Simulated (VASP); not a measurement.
Input:

```
Lu
1.0
    3.57645     0.00000     0.00000
   -1.78822     3.09730     0.00000
    0.00000     0.00000     5.53648
Lu
2
Direct
  0.33333   0.66667   0.25000
  0.66667   0.33333   0.75000
```

These are PBE GGA, VASP's PBE PAW potentials (set 64) (plane waves; VASP) values and carry that method's errors. Numerical set-up: EDIFF = 1E-04, 210 eV cut-off, 8×8×8 Γ-centred mesh shifted by (0.5, 0.5, 0.5), Gaussian smearing of 0.050 eV, potentials Lu_3.

At this cut-off the stress carries a Pulay error, which pulls relaxed volumes low.  Energy and stress use the plane-wave basis of the starting cell.

Q: The ions, cell shape and volume are relaxed. Which structure does the run end with?

A: 
```
Lu
1.0
    3.52111     0.00000     0.00000
   -1.76055     3.04937     0.00000
    0.00000     0.00000     5.46477
Lu
2
Direct
  0.33333   0.66667   0.25000
  0.66667   0.33333   0.75000
```
Space group P6_3/mmc (194), at a tolerance of 0.03 Å.

Q: How do energy and volume change from the first to the last step?

A: The energy (σ→0) changes by -9.4 meV/atom and the volume by -4.3 %, in 4 ionic steps.

The structure comes from a computed database's Lu entry; how it stands against other phases isn't given here. This run relaxes it. Symmetry was kept, so distortions that lower it aren't found. The run is one of a series of settings (EDIFF = 1E-04, EDIFFG = -0.01, ENCUT = 210, IBRION = 2, ISIF = 3, NSW = 50, KPOINTS 8×8×8 Γ-centred mesh shifted by (0.5, 0.5, 0.5) against the base run), some of them coarse on purpose.
